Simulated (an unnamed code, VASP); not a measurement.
## Cross-check of C (twisted graphene double bilayer, 27.80 deg) between VASP and the unnamed code

Aim: how closely do two programs agree when they are given the same cell, functional and k mesh? The cell is taken from a series of runs on this material, whose earlier steps may have relaxed, scaled, displaced or heated it; both programs get it as it stands.

Calculated with the unnamed code; plane waves, with VASP 6.6.1 beside it; PBE with D3(BJ).

## 1. Starting point

The cell holds 104 atoms: 104 C. Cell: a = 8.870 Å, b = 8.870 Å, c = 24.180 Å, α = 90.0°, β = 90.0°, γ = 120.0°. It derives from C (graphene). As first built, before any earlier steps moved the atoms or strained the cell (in the runner's words): graphene (a = 2.46 A) under graphene (a = 2.46 A), double bilayer, commensurate cell of 13 unit cells a layer, twist 27.80 deg; facing atoms 3.33, 3.52, 3.33 A apart;; minimised with a classical potential. Vacuum lies along c.

## 2. VASP: single point, PBE with D3(BJ), pair 1

With cell and atoms fixed, the geometry can't cause a difference; cores, projectors, grids and the points listed under the comparison can.

Lines of VASP's logs that name or quote its potential files are left out.

INCAR

```
SYSTEM = C
PREC = Accurate
ENCUT = 520
EDIFF = 1E-06
NELM = 120
ISMEAR = -1
SIGMA = 0.05
LREAL = Auto
ALGO = Normal
GGA = PE
IVDW = 12
NBANDS = 280
LORBIT = 11
LWAVE = .FALSE.
LCHARG = .FALSE.
ISIF = 2
LASPH = .TRUE.
GGA_COMPAT = .FALSE.
KPAR = 2
```

POSCAR

```
C
1.0
    8.8697000000      0.0000000000      0.0000000000
   -4.4348500000      7.6813900000      0.0000000000
    0.0000000000      0.0000000000     24.1800000000
C
104
Direct
    0.1282100000      0.1794900000      0.2908700000
    0.1794900000      0.0512833333      0.2908400000
    0.2051300000      0.4871800000      0.2908700000
    0.2564100000      0.3589700000      0.2908400000
    0.2820500000      0.7948700000      0.2908700000
    0.3333333333      0.6666666667      0.2908400000
    0.3589700000      0.1025600000      0.2908700000
    0.4102600000      0.9743600000      0.2908400000
    0.4359000000      0.4102600000      0.2908700000
    0.4871800000      0.2820500000      0.2908400000
    0.5128200000      0.7179500000      0.2908700000
    0.5641000000      0.5897400000      0.2908400000
    0.5897400000      0.0256400000      0.2908700000
    0.6410300000      0.8974400000      0.2908400000
    0.6666666667      0.3333333333      0.2908700000
    0.7179500000      0.2051300000      0.2908400000
    0.7435900000      0.6410300000      0.2908700000
    0.7948700000      0.5128200000      0.2908400000
    0.8205100000      0.9487200000      0.2908700000
    0.8717933333      0.8205100000      0.2908400000
    0.8974400000      0.2564100000      0.2908700000
    0.9487166667      0.1282066667      0.2908400000
    0.9743600000      0.5641000000      0.2908700000
    0.0256400000      0.4359000000      0.2908400000
    0.0512800000      0.8717900000      0.2908700000
    0.1025600000      0.7435900000      0.2908400000
    0.2564100000      0.3589733333      0.4304200000
    0.3076933333      0.2307666667      0.4303600000
    0.3333333333      0.6666666667      0.4303900000
    0.3846200000      0.5384666667      0.4303800000
[... 68 atom lines left out ...]
    0.0256433333      0.5897466667      0.8332300000
    0.0769233333      0.7692333333      0.8332000000
    0.7948733333      0.2820533333      0.8332300000
    0.8461533333      0.4615366667      0.8332000000
    0.7179466667      0.5128200000      0.8332300000
    0.7692333333      0.6923066667      0.8332000000
```

KPOINTS

```
Automatic mesh
0
Gamma
3 3 1
0 0 0
```

Potentials, in the order of the species: C (PBE family, release 64).

The run is started by

```sh
$ mpirun -np 8 vasp_std
```

Numbers of over 12 decimals in the logs are rounded to 6 here.

Output:

```text
[banner, memory and clock lines left out]
running    8 mpi-ranks, on    1 nodes
[...]
|                                                                             |
|           W    W    AA    RRRRR   N    N  II  N    N   GGGG   !!!           |
|           W    W   A  A   R    R  NN   N  II  NN   N  G    G  !!!           |
|           W    W  A    A  R    R  N N  N  II  N N  N  G       !!!           |
|           W WW W  AAAAAA  RRRRR   N  N N  II  N  N N  G  GGG   !            |
|           WW  WW  A    A  R   R   N   NN  II  N   NN  G    G                |
|           W    W  A    A  R    R  N    N  II  N    N   GGGG   !!!           |
|                                                                             |
|     For optimal performance we recommend to set                             |
|       NCORE = 2 up to number-of-cores-per-socket                            |
|     NCORE specifies how many cores store one orbital (NPAR=cpu/NCORE).      |
|     This setting can greatly improve the performance of VASP for DFT.       |
|     The default, NCORE=1 might be grossly inefficient on modern             |
|     multi-core architectures or massively parallel machines. Do your        |
|     Unfortunately you need to use the default for GW and RPA                |
|     calculations (for HF NCORE is supported but not extensively tested      |
|     yet).                                                                   |
|                                                                             |

 LDA part: xc-table for (Slater+PW92), standard interpolation
 POSCAR, INCAR and KPOINTS ok, starting setup
[...]
entering main loop
       N       E                     dE             d eps       ncg     rms          rms(c)
DAV:   1     0.277395343306E+04    0.27740E+04   -0.19321E+05  1688   0.129E+03
DAV:   2    -0.662623570043E+03   -0.34366E+04   -0.32897E+04  2272   0.309E+02
DAV:   3    -0.101278746693E+04   -0.35016E+03   -0.34653E+03  2016   0.980E+01
DAV:   4    -0.102318008114E+04   -0.10393E+02   -0.10357E+02  2160   0.190E+01
[...]
DAV:  23    -0.958354070040E+03   -0.21918E-05   -0.12550E-07  1136   0.541E-04    0.383E-04
DAV:  24    -0.958354072330E+03   -0.22900E-05   -0.13824E-07  1144   0.387E-04    0.138E-04
DAV:  25    -0.958354072885E+03   -0.55502E-06   -0.22415E-08  1128   0.193E-04
   1 F= -.97108922E+03 E0= -.97104279E+03  d E =-.928666E-01
```

Hardware: 8 MPI ranks of Intel Xeon 6975P-C (Granite Rapids), shared host.

OUTCAR, selected parts (step 2):

```text
  FREE ENERGIE OF THE ION-ELECTRON SYSTEM (eV)
  ---------------------------------------------------
  free  energy   TOTEN  =      -971.0892184774 eV

  energy  without entropy=     -970.9963519243  energy(sigma->0) =     -971.04278520
```

Dispersion corrections of this kind ignore metallic screening and tend to overbind metals.

## 3. The unnamed code: single point, PBE with D3(BJ), pair 1

The unnamed code runs on its default PAW (the set named soft_2) files.

The same cell, functional, mesh and smearing now go to the unnamed code, which takes its cutoff from its data sets.

input.yaml

```yaml
crystal:
  lattice:
    - [8.8697, 0.0, 0.0]
    - [-4.43485, 7.68139, 0.0]
    - [0.0, 0.0, 24.18]
  atoms:
    - { symbol: C, position: [0.12821, 0.17949, 0.29087] }
    - { symbol: C, position: [0.17949, 0.05128, 0.29084] }
    - { symbol: C, position: [0.20513, 0.48718, 0.29087] }
    - { symbol: C, position: [0.25641, 0.35897, 0.29084] }
    - { symbol: C, position: [0.28205, 0.79487, 0.29087] }
    - { symbol: C, position: [0.33333, 0.66667, 0.29084] }
    - { symbol: C, position: [0.35897, 0.10256, 0.29087] }
    - { symbol: C, position: [0.41026, 0.97436, 0.29084] }
    - { symbol: C, position: [0.4359, 0.41026, 0.29087] }
    - { symbol: C, position: [0.48718, 0.28205, 0.29084] }
    - { symbol: C, position: [0.51282, 0.71795, 0.29087] }
    - { symbol: C, position: [0.5641, 0.58974, 0.29084] }
    - { symbol: C, position: [0.58974, 0.02564, 0.29087] }
    - { symbol: C, position: [0.64103, 0.89744, 0.29084] }
    - { symbol: C, position: [0.66667, 0.33333, 0.29087] }
    - { symbol: C, position: [0.71795, 0.20513, 0.29084] }
    - { symbol: C, position: [0.74359, 0.64103, 0.29087] }
    - { symbol: C, position: [0.79487, 0.51282, 0.29084] }
    - { symbol: C, position: [0.82051, 0.94872, 0.29087] }
    - { symbol: C, position: [0.8718, 0.82051, 0.29084] }
    - { symbol: C, position: [0.89744, 0.25641, 0.29087] }
    - { symbol: C, position: [0.94872, 0.12821, 0.29084] }
    - { symbol: C, position: [0.97436, 0.5641, 0.29087] }
    - { symbol: C, position: [0.02564, 0.4359, 0.29084] }
    - { symbol: C, position: [0.05128, 0.87179, 0.29087] }
    - { symbol: C, position: [0.10256, 0.74359, 0.29084] }
    - { symbol: C, position: [0.25641, 0.35897, 0.43042] }
    - { symbol: C, position: [0.3077, 0.23077, 0.43036] }
    - { symbol: C, position: [0.33334, 0.66667, 0.43039] }
    - { symbol: C, position: [0.38462, 0.53847, 0.43038] }
[... 68 atom lines left out ...]
    - { symbol: C, position: [0.02564, 0.58974, 0.83323] }
    - { symbol: C, position: [0.07692, 0.76923, 0.8332] }
    - { symbol: C, position: [0.79487, 0.28205, 0.83323] }
    - { symbol: C, position: [0.84615, 0.46153, 0.8332] }
    - { symbol: C, position: [0.71795, 0.51282, 0.83323] }
    - { symbol: C, position: [0.76923, 0.6923, 0.8332] }
kpoints:
  mp_grid: { grid: [3, 3, 1] }
hamiltonian:
  xc: pbe
  dispersion: d3bj
scf:
  occupations: { method: fermi_dirac, width: 0.05 }
output:
  forces: true
  eigenvalues: true
```

The run is started by

```sh
$ dft run input.yaml --threads 8 --pin off --max-ram 31232MiB --backend cpu --events-out ev --progress --plain --runs-dir out
```

Output:

```text
Warning: the atoms were moved onto the symmetric positions of the space group found under crystal.symmetry.tolerance 1.0e-5 (fractional; no operation is sought that the atoms, as they stand in a round, miss by more than twice it, and no atom is moved by as much as it), and the run uses the moved positions. Before a round's move an operation carried an atom to 1.05e-4 Å from where it should land, the largest such dist [...]
[...]
k-point 1: bands = ["-17.4293", "-17.3618", "-17.3375", "-17.2257", "-16.8205", "-16.7571", "-16.7325", "-16.6245", "-16.2164", "-16.2161", "-16.1568", "-16.1566", "-16.1320", "-16.1317", "-16.0278", "-16.0273", "-15.0241", "-15.0232", "-14.9726", "-14.9710", "-14.9465", "-14.9463", "-14.8498", "-14.8488", "-14.4372", "-14.3891", "-14.3635", "-14.2700", "-13.8604", "-13.8597", "-13.8165", "-13.8153", "-13.7901", "- [...]
  k-point 2: bands = ["-17.0230", "-17.0229", "-17.0229", "-16.9582", "-16.9582", "-16.9582", "-16.9337", "-16.9337", "-16.9337", "-16.8245", "-16.8244", "-16.8244", "-15.2213", "-15.2206", "-15.2205", "-15.1677", "-15.1677", "-15.1676", "-15.1427", "-15.1422", "-15.1422", "-15.0444", "-15.0439", "-15.0439", "-13.4825", "-13.4825", "-13.4823", "-13.4815", "-13.4814", "-13.4814", "-13.4410", "-13.4409", "-13.4408", "- [...]
```

Wall time 40 s (8 threads of Arm Neoverse V1, shared host); peak memory 5.9 GiB.

## 4. Differences

Known differences besides the potentials themselves: the unnamed code takes its cutoff from its data sets, VASP runs at 520 eV. Total energies have different zeros and are not compared.

The largest component of a force difference here is 14 meV/Å. Where the cell holds vacuum, a pressure given here is an average over it and none of the material.

## 5. The unnamed code: single point, PBE with D3(BJ), pair 2

A single point takes one fixed geometry, so differences don't come from the geometry; what else differs is listed under the comparison.

The cell is taken from a series of runs on this material, whose earlier steps may have relaxed, scaled, displaced or heated it; both programs get it as it stands.

Edit input.yaml of step 3 so:

```diff
@@ -37,8 +37,8 @@
 [... 68 atom lines left out ...]
-    - { symbol: C, position: [0.02564, 0.58974, 0.83323] }
-    - { symbol: C, position: [0.07692, 0.76923, 0.8332] }
-    - { symbol: C, position: [0.79487, 0.28205, 0.83323] }
-    - { symbol: C, position: [0.84615, 0.46153, 0.8332] }
-    - { symbol: C, position: [0.71795, 0.51282, 0.83323] }
-    - { symbol: C, position: [0.76923, 0.6923, 0.8332] }
+    - { symbol: C, position: [0.02564, 0.58974, 0.70916] }
+    - { symbol: C, position: [0.07692, 0.76923, 0.70913] }
+    - { symbol: C, position: [0.79487, 0.28205, 0.70916] }
+    - { symbol: C, position: [0.84615, 0.46153, 0.70913] }
+    - { symbol: C, position: [0.71795, 0.51282, 0.70916] }
+    - { symbol: C, position: [0.76923, 0.6923, 0.70913] }
 kpoints:
@@ -52,2 +52 @@
   forces: true
-  eigenvalues: true
```

Atom lines that are left out differ too.

Output:

```text
[...]
atom   5  C     -0.00192014     0.00194473    -0.02416152
  atom   6  C      0.00285629    -0.00162429     0.02975124
  atom   7  C      0.00198463     0.00185433    -0.02424887
  atom   8  C     -0.00236100    -0.00177122     0.02963220
[...]
atom 101  C      0.00011771    -0.00273592    -0.02956842
  atom 102  C      0.00091379     0.00325863     0.02407927
  atom 103  C     -0.00083693    -0.00232490    -0.02956168
  atom 104  C     -0.00198190     0.00298513     0.02424686
  max |Σ_I F_I| component: 3.54e-6 eV/Å
[key lines of the parts left out:]
SCF converged after 8 iterations
Free energy (F): -26110.916211 eV
Fermi energy:    2.003412 eV
```

Elapsed: 53 s, on 8 threads of Arm Neoverse V1, shared host; peak memory 9.6 GiB.

## 6. VASP: single point, PBE with D3(BJ), pair 2

The same cell, functional, mesh and smearing now go to VASP, with its own data sets.

Edit INCAR of step 2 so:

```diff
@@ -18,2 +18,2 @@
 GGA_COMPAT = .FALSE.
-KPAR = 2
+KPAR = 4
```

POSCAR

```
C
1.0
    8.8697000000      0.0000000000      0.0000000000
   -4.4348500000      7.6813900000      0.0000000000
    0.0000000000      0.0000000000     24.1800000000
C
104
Direct
    0.1281933333      0.1794816667      0.2908700000
    0.1794750000      0.0512750000      0.2908400000
    0.2051150000      0.4871716667      0.2908700000
    0.2563983333      0.3589666667      0.2908400000
    0.2820366667      0.7948650000      0.2908700000
    0.3333200000      0.6666600000      0.2908400000
    0.3589583333      0.1025566667      0.2908700000
    0.4102450000      0.9743516667      0.2908400000
    0.4358866667      0.4102516667      0.2908700000
    0.4871666667      0.2820450000      0.2908400000
    0.5128083333      0.7179433333      0.2908700000
    0.5640866667      0.5897350000      0.2908400000
    0.5897283333      0.0256350000      0.2908700000
    0.6410133333      0.8974316667      0.2908400000
    0.6666533333      0.3333266667      0.2908700000
    0.7179350000      0.2051216667      0.2908400000
    0.7435783333      0.6410216667      0.2908700000
    0.7948583333      0.5128133333      0.2908400000
    0.8204983333      0.9487116667      0.2908700000
    0.8717800000      0.8205050000      0.2908400000
    0.8974233333      0.2564016667      0.2908700000
    0.9487050000      0.1282000000      0.2908400000
    0.9743450000      0.5640933333      0.2908700000
    0.0256283333      0.4358933333      0.2908400000
    0.0512683333      0.8717866667      0.2908700000
    0.1025483333      0.7435816667      0.2908400000
    0.2563950000      0.3589666667      0.4304200000
    0.3076816667      0.2307633333      0.4303600000
    0.3333200000      0.6666600000      0.4303900000
    0.3846050000      0.5384583333      0.4303800000
[... 68 atom lines left out ...]
    0.0256266667      0.5897383333      0.7091600000
    0.0769116667      0.7692266667      0.7091300000
    0.7948600000      0.2820450000      0.7091600000
    0.8461416667      0.4615333333      0.7091300000
    0.7179350000      0.5128150000      0.7091600000
    0.7692166667      0.6922983333      0.7091300000
```

KPOINTS is that of step 2.

The run is started by

```sh
$ mpirun -np 8 vasp_std
```

Output:

```text
[banner, memory and clock lines left out]
running    8 mpi-ranks, on    1 nodes
[...]
[... a notice as in an earlier step ...]

 LDA part: xc-table for (Slater+PW92), standard interpolation
 POSCAR, INCAR and KPOINTS ok, starting setup
[...]
entering main loop
       N       E                     dE             d eps       ncg     rms          rms(c)
DAV:   1     0.284138259430E+04    0.28414E+04   -0.19357E+05  1688   0.129E+03
DAV:   2    -0.649998758536E+03   -0.34914E+04   -0.33335E+04  2288   0.312E+02
DAV:   3    -0.101056459315E+04   -0.36057E+03   -0.35657E+03  2008   0.993E+01
DAV:   4    -0.102165973411E+04   -0.11095E+02   -0.11059E+02  2176   0.196E+01
[...]
DAV:  21    -0.958099187158E+03   -0.61945E-05   -0.21794E-07  1112   0.526E-04    0.196E-04
DAV:  22    -0.958099188529E+03   -0.13719E-05   -0.41744E-08  1144   0.276E-04    0.739E-05
DAV:  23    -0.958099188873E+03   -0.34312E-06   -0.97895E-09  1112   0.171E-04
   1 F= -.97236800E+03 E0= -.97233671E+03  d E =-.625905E-01
```

Parts of OUTCAR (step 6):

```text
  FREE ENERGIE OF THE ION-ELECTRON SYSTEM (eV)
  ---------------------------------------------------
  free  energy   TOTEN  =      -972.3680006763 eV

  energy  without entropy=     -972.3054101653  energy(sigma->0) =     -972.33670542
```

## 7. Comparison

What differs besides the data sets and the points named for the pairs above, as far as they apply: the cutoff is 420 eV in the unnamed code and 520 eV in VASP (PREC = Accurate, projectors in real space). Total energies have different zeros and are not compared.

The largest component of a force difference here is 8 meV/Å. Where the cell holds vacuum, a pressure given here is an average over it and none of the material.

## 8. Outcome

```yaml
r_m_s_force_difference_single_point_pbe_with_d3_bj_pair_1: 3.4 meV/Å
r_m_s_force_difference_single_point_pbe_with_d3_bj_pair_2: 2.6 meV/Å
```

In words: The r.m.s. force difference is 3.4 meV/Å (single point, PBE with D3(BJ), pair 1), within the 12 meV/Å picked in this series as the mark of a large difference. How closely two codes agree says nothing of how well the functional describes the real material.

[Lines on the potential files, build, host, timing and source positions are cut from VASP's logs without a mark.]

[Logs are printed without paths, hosts, clocks, repeated set-up lines and the standing remarks that a program may print on its own settings, such as how far it seeks lower states.]

[Hosts, paths, dates, database ids (printed as entryN), source tags and the programs' standing remarks are cut or masked in the printed files.]

[VASP runs that did not converge can be left out without a line of their own.]
